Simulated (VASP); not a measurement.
## NbN (space group P6_3/mmc): computed properties

These are SCAN meta-GGA, VASP's PBE PAW potentials (set 64) (plane waves; VASP 6.6.1) values and carry that method's errors.

```json
{
 "space_group": "P6_3/mmc (194)",
 "cell": "a = 2.964 Å, b = 2.964 Å, c = 5.571 Å, α = 90.00°, β = 90.00°, γ = 120.00°",
 "volume_per_atom": "10.60 Å³/atom",
 "band gap (over mesh and band path)": "none (metal, semimetal or under 0.01 eV)",
 "band_gap_with_spin_orbit_coupling": "none (metallic)",
 "density": "8.38 g/cm³"
}
```

Space group P6₃/mmc (No. 194); a = b = 2.964 Å, c = 5.571 Å, α = β = 90.00°, γ = 120.00°

| atom | site | symmetry | x | y | z |
|---|---|---|---|---|---|
| N | 2a | -3m. | 0.0000 | 0.0000 | 0.0000 |
| Nb | 2c | -6m2 | 0.3333 | 0.6667 | 0.2500 |

The structure comes from a measured NbN entry (P6_3/mmc) of the Crystallography Open Database, whose conditions weren't checked. It was relaxed first. Symmetry was kept, so distortions that lower it aren't found.
